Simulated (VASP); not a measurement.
Given:

```xyz
2
Lattice="2.8095 0.0000 0.0000 0.0000 2.8095 0.0000 0.0000 0.0000 2.8095" Properties=species:S:1:pos:R:3 pbc="T T T"
Cr     0.0000     0.0000     0.0000
Cr     1.4048     1.4048     1.4048
```
Starting moments (μB, in the order of the record's atoms Cr Cr): 0.9 -0.9.

Level of theory: PBE GGA with D4 dispersion, VASP's PBE PAW potentials (set 64) (plane waves; VASP 6.6.1). Run with 520 eV cut-off, 13×13×13 Γ-centred mesh, first-order Methfessel-Paxton smearing of 0.10 eV, potentials Cr_pv.

Question: The job: Cr (bcc, AFM order), 2 atoms, PBE-D4, static run, 520 eV, 13×13×13 Γ-centred mesh. Roughly how much core time does it take on a busy server core?

Answer: About 60 core-seconds (one run on a shared machine, a rough figure). It had 84 irreducible k-points, 16 bands, up to 619 plane waves and 22 electronic steps.

The compound is Cr in the bcc, AFM order structure. This cell is one point of a volume scan, at 0.97 of the reference volume.
